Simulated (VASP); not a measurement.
# Ru (Pm-3m) in VASP: a series of runs

One crystal, Ru, is run at these levels: PBE; tasks: density of states.

Everything below comes from runs of VASP 6.6.1. Logs are shortened: lines on timing, memory, paths and dates and some standing lists are left out, and cuts for length are marked.

## 1. The undisturbed crystal

Symmetry: Pm-3m, No. 221, cubic system. Conventional cell: a = 2.512 Å, b = 2.512 Å, c = 2.512 Å, α = 90.00°, β = 90.00°, γ = 90.00°. Around Ru (site symmetry m-3m) lie 6 Ru at 2.51 Å.

This isn't the form of Ru at room conditions, which is hcp.

## 2. Density of states, PBE (volume scaled by 1, PAW files)

POSCAR

```
Ru
1.0
    2.5121183181      0.0000000000      0.0000000000
    0.0000000000      2.5121183181      0.0000000000
    0.0000000000      0.0000000000      2.5121183181
Ru
1
Direct
    0.0000000000      0.0000000000      0.0000000000
```

INCAR.step1

```
SYSTEM = Ru
ALGO = Normal
EDIFF = 1E-7
ENCUT = 520
GGA = PE
ISIF = 2
ISMEAR = -1
LASPH = .TRUE.
LCHARG = .TRUE.
LMAXMIX = 4
LREAL = .FALSE.
LWAVE = .FALSE.
NBANDS = 13
NELM = 60
PREC = Accurate
SIGMA = 0.1
```

KPOINTS.step1

```
k-points
0
G
  15 15 15
  0 0 0
```

INCAR.step2

```
SYSTEM = Ru
ALGO = Normal
EDIFF = 1E-7
ENCUT = 520
GGA = PE
ICHARG = 11
ISIF = 2
ISMEAR = -5
LASPH = .TRUE.
LCHARG = .FALSE.
LMAXMIX = 4
LORBIT = 10
LREAL = .FALSE.
LWAVE = .FALSE.
NBANDS = 13
NEDOS = 2001
NELM = 60
PREC = Accurate
SIGMA = 0.1
```

KPOINTS.step2

```
k-points
0
G
  23 23 23
  0 0 0
```

Potentials or basis: VASP PAW PBE potentials, release 64 (Ru_pv).

Command:

```bash
$ cat potpaw_PBE.64/Ru_pv/POTCAR > POTCAR
$ cp INCAR.step1 INCAR
$ cp KPOINTS.step1 KPOINTS
$ mpirun -np 1 vasp_std > vasp.out
$ cp INCAR.step2 INCAR
$ cp KPOINTS.step2 KPOINTS
$ mpirun -np 1 vasp_std > vasp.out
```

OUTCAR:

```text
SYSTEM = Ru
   EDIFF = 1E-7
   ENCUT = 520
   GGA = PE
   ICHARG = 11
   ISIF = 2
   ISMEAR = -5
   LASPH = .TRUE.
   LORBIT = 10
   LREAL = .FALSE.
   NELM = 60
   PREC = Accurate

 ion  position               nearest neighbor table
   1  0.000  0.000  0.000-

  LATTYP: Found a simple cubic cell.
 ALAT       =     2.5121183181

  Lattice vectors:

 A1 = (   2.5121183181,   0.0000000000,   0.0000000000)
 A2 = (   0.0000000000,   2.5121183181,   0.0000000000)
 A3 = (   0.0000000000,   0.0000000000,   2.5121183181)

Analysis of symmetry for initial positions (statically):
=====================================================================
 Subroutine PRICEL returns:
 Original cell was already a primitive cell.

 Routine SETGRP: Setting up the symmetry group for a
 simple cubic supercell.

 Subroutine GETGRP returns: Found 48 space group operations
 (whereof 48 operations were pure point group operations)
 out of a pool of 48 trial point group operations.

The static configuration has the point symmetry O_h .

Analysis of symmetry for dynamics (positions and initial velocities):
=====================================================================
 Subroutine PRICEL returns:
 Original cell was already a primitive cell.

 Routine SETGRP: Setting up the symmetry group for a
 simple cubic supercell.

 Subroutine GETGRP returns: Found 48 space group operations
 (whereof 48 operations were pure point group operations)
 out of a pool of 48 trial point group operations.

The dynamic configuration has the point symmetry O_h .

 Subroutine INISYM returns: Found 48 space group operations
 (whereof 48 operations are pure point group operations),
 and found     1 'primitive' translations

----------------------------------------------------------------------------------------

                                     Primitive cell

  volume of cell :      15.8533

  direct lattice vectors                    reciprocal lattice vectors
     2.512118318  0.000000000  0.000000000     0.398070422  0.000000000  0.000000000
     0.000000000  2.512118318  0.000000000     0.000000000  0.398070422  0.000000000
     0.000000000  0.000000000  2.512118318     0.000000000  0.000000000  0.398070422

  length of vectors
[... 84 lines left out ...]
   EDIFFG = 0.1E-05   stopping-criterion for IOM
   NSW    =      0    number of steps for IOM
   IBRION =     -1    ionic relax: 0-MD 1-quasi-New 2-CG
   NFREE  =      0    steps in history (QN), initial steepest desc. (CG)
   ISIF   =      2    stress and relaxation
   ISYM   =      2    0-nonsym 1-usesym 2-fastsym
   POTIM  = 0.5000    time-step for ionic-motion
   TEBEG  =    0.0;   TEEND  =   0.0 temperature during run
   PSTRESS=    0.0 pullay stress
   NELECT =      14.0000    total number of electrons
   NUPDOWN=      -1.0000    fix difference up-down
   EMIN   =  10.00;   EMAX   =-10.00  energy-range for DOS
   EFERMI =   0.00;   METHOD = LEGACY
   ISMEAR =    -5;   SIGMA  =   0.10  broadening in eV -4-tet -1-fermi 0-gaus
   EFERMI_NEDOS =   21; number of points for ismear=-14 and -15
   IALGO  =     38    algorithm
   IMIX   =      4    mixing-type and parameters
     AMIX     =   0.40;   BMIX     =  1.00
     AMIX_MAG =   1.60;   BMIX_MAG =  1.00
  volume/ion in A,a.u.               =      15.85       106.98
  Fermi-wavevector in a.u.,A,eV,Ry     =   1.570643  2.968084 33.564467  2.466919
  Thomas-Fermi vector in A             =   2.672345
   LORBIT       =     10    0 simple, 1 ext, 2 COOP (PROOUT), +10 PAW based schemes
   GGA     = PE    functional components
   LHFCALC =     F    Hartree Fock is set to
   AEXX    =    0.0000 exact exchange contribution
   IVDW    =     0    specifies the selected vdW correction
   LEPSILON=     F    determine dielectric tensor
   LRPA    =     F    only Hartree local field effects (RPA)
 non-spin polarized calculation
 Fermi weights with tetrahedron method with Bloechl corrections
  energy-cutoff  :      520.00
  volume of cell :       15.85
 maximum number of plane-waves:       449
 NGX is ok and might be reduce to    20

 number of electron      13.9999997 magnetization

 Free energy of the ion-electron system (eV)
  ---------------------------------------------------
  ext. energy  EPLUGINS =         0.00000000
  ---------------------------------------------------
  free energy    TOTEN  =        -8.10097444 eV

  energy without entropy =       -8.10097444  energy(sigma->0) =       -8.10097444

 E-fermi :  10.5164     XC(G=0): -13.0141

 val. band max:       10.5136519702   @ k =   0.2609   0.0435   0.0000
 cond. band min:      10.4106029220   @ k =   0.3043   0.2174   0.0000
 fundamental gap:     -0.1030490482
 Fermi energy:        10.5164335239

 k-point     1 :       0.0000    0.0000    0.0000
  band No.  band energies     occupation
      1     -31.9228      2.00000
      2     -31.9228      2.00000
      3     -31.9228      2.00000
      4       3.3581      2.00000
      5       5.1699      2.00000
      6       5.1699      2.00000
      7      12.0845      0.00000
      8      12.0845      0.00000
      9      12.0845      0.00000
     10      21.4222      0.00000
     11      27.1074      0.00000
     12      27.1074      0.00000
     13      27.1074      0.00000
[... 354 lines left out ...]
  band No.  band energies     occupation
      1     -31.9991      2.00000
      2     -31.9920      2.00000
      3     -31.9094      2.00000
      4       3.8122      2.00000
      5       5.3669      2.00000
      6       5.5387      2.00000
      7      11.6084      0.00000
      8      11.8292      0.00000
      9      11.9114      0.00000
     10      21.4221      0.00000
     11      26.0556      0.00000
     12      26.2736      0.00000
     13      27.9537      0.00000

 [... further k-points ...]
[... 5 lines left out ...]
  --------------------------------------------------------------------------------------
  -------------------------------------------------------------------------------------
  Total       -0.0481231     -0.0481231     -0.0481231      0.0000000      0.0000000     -0.0000000
  in kB       -4.8634400     -4.8634400     -4.8634400      0.0000000      0.0000000     -0.0000000
  external PRESSURE =      -4.8634400 kB  Pullay stress =       0.0000000 kB

 VOLUME and BASIS-vectors are now :
 -----------------------------------------------------------------------------
  energy-cutoff  :      520.00
  volume of cell :       15.85
      direct lattice vectors                 reciprocal lattice vectors
     2.512118318  0.000000000  0.000000000     0.398070422  0.000000000  0.000000000
     0.000000000  2.512118318  0.000000000     0.000000000  0.398070422  0.000000000
     0.000000000  0.000000000  2.512118318     0.000000000  0.000000000  0.398070422

 POSITION                                       TOTAL-FORCE (eV/Angst)
 -----------------------------------------------------------------------------------
      0.00000      0.00000      0.00000         0.000000      0.000000      0.000000
 -----------------------------------------------------------------------------------
    total drift:                                0.000000      0.000000     -0.000000

  FREE ENERGIE OF THE ION-ELECTRON SYSTEM (eV)
  ---------------------------------------------------
  free  energy   TOTEN  =        -8.1009744369 eV

  energy  without entropy=       -8.1009744369  energy(sigma->0) =       -8.10097444

 total charge

# of ion       s       p       d       tot
------------------------------------------
    1        0.394   6.203   6.076  12.672
```

OUTCAR.step1:

```text
SYSTEM = Ru
   EDIFF = 1E-7
   ENCUT = 520
   GGA = PE
   ISIF = 2
   ISMEAR = -1
   LASPH = .TRUE.
[... 602 lines left out ...]
 -----------------------------------------------------------------------------------
      0.00000      0.00000      0.00000         0.000000      0.000000      0.000000
 -----------------------------------------------------------------------------------
    total drift:                                0.000000      0.000000      0.000000

  FREE ENERGIE OF THE ION-ELECTRON SYSTEM (eV)
  ---------------------------------------------------
  free  energy   TOTEN  =        -8.1283351522 eV

  energy  without entropy=       -8.0794311887  energy(sigma->0) =       -8.10388317
```

Wall time 50 s (1 thread of Intel Xeon Platinum 8259CL at 2.50GHz (Skylake/Cascade Lake), shared host); peak memory 0.19 GiB.

Results:

```
Valence electrons inside the program's atomic spheres : Ru 12.67
```

Levels at points of the mesh, in eV from the Fermi level:
```csv
k point,band 5,band 6,band 7,band 8,band 9,band 10
"(0.00, 0.00, 0.00)",-5.35,-5.35,1.57,1.57,1.57,10.91
```

States per cell in windows of 1 eV (zero at the Fermi level; states under -8 eV left out):
```
from (eV)  total  Ru1_d  Ru1_p  Ru1_s
     -8.0   0.00   0.00   0.00   0.00
     -7.0   0.07   0.01   0.00   0.03
     -6.0   0.63   0.37   0.01   0.07
     -5.0   1.94   1.34   0.06   0.14
     -4.0   1.45   1.14   0.04   0.06
     -3.0   1.36   1.03   0.07   0.04
     -2.0   1.18   0.99   0.04   0.02
     -1.0   1.34   1.18   0.03   0.02
      0.0   1.64   1.40   0.05   0.05
      1.0   0.98   0.78   0.06   0.03
      2.0   0.43   0.25   0.06   0.03
      3.0   0.30   0.14   0.06   0.02
      4.0   0.19   0.04   0.06   0.02
      5.0   0.17   0.03   0.06   0.01
      6.0   0.16   0.03   0.06   0.01
      7.0   0.47   0.18   0.09   0.08
```

Caveat: tetrahedron occupations give inexact forces and stress in metals.

(Continued in part 2 of 2.)
